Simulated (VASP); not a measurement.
These are MS2 meta-GGA, VASP's PBE PAW potentials (set 64) (plane waves; VASP) values and carry that method's errors.

A VASP calculation is set up with these files.

### POSCAR
```
TlCl
1
    3.7720409066     0.0000000000     0.0000000000
    0.0000000000     3.7720409066     0.0000000000
    0.0000000000     0.0000000000     3.7720409066
Tl Cl
1 1
Direct
  0.0000000000   0.0000000000   0.0000000000
  0.5000000000   0.5000000000   0.5000000000
```

**KPOINTS**
```
Regular mesh
0
gamma
7 7 7
0 0 0
```

### INCAR
```
SYSTEM = TlCl
PREC = Accurate; ENCUT = 520; LREAL = F
LASPH = T
EDIFF = 1E-7; NELM = 100; ALGO = Normal
LMAXMIX = 4; LMIXTAU = T
ISMEAR = 0; SIGMA = 0.05
METAGGA = MS2
ISIF = 2
LWAVE = F; LCHARG = F
```

POTCAR, in this order: Tl_d Cl (PBE.64 set). Program: vasp_std.

**Question.** Estimate the energy per atom (σ→0), as VASP prints it. Its zero is set by the reference atoms of the PBE potentials, not by free atoms in MS2, so its sign says nothing about binding.

**Answer.** 
- energy per atom (σ→0): 4.357 eV/atom

**OSZICAR**
```
...
DAV:  15     0.871501619448E+01   -0.61706E-03   -0.35588E-04   578   0.208E-01    0.175E-02
DAV:  16     0.871500530045E+01   -0.10894E-04   -0.27735E-05   620   0.590E-02    0.107E-02
DAV:  17     0.871499565963E+01   -0.96408E-05   -0.12844E-05   578   0.384E-02    0.558E-03
DAV:  18     0.871499342973E+01   -0.22299E-05   -0.14397E-06   596   0.122E-02    0.468E-03
DAV:  19     0.871499323823E+01   -0.19150E-06   -0.36913E-08   436   0.218E-03    0.244E-03
DAV:  20     0.871499301713E+01   -0.22109E-06   -0.60043E-08   436   0.259E-03    0.709E-04
DAV:  21     0.871499296576E+01   -0.51376E-07   -0.25043E-09   322   0.510E-04
   1 F= 0.87149930E+01 E0= 0.87149930E+01  d E =-.255620E-11
```

The compound is TlCl in the CsCl type structure. This cell is one point of a volume scan, at 0.97 of the reference volume.
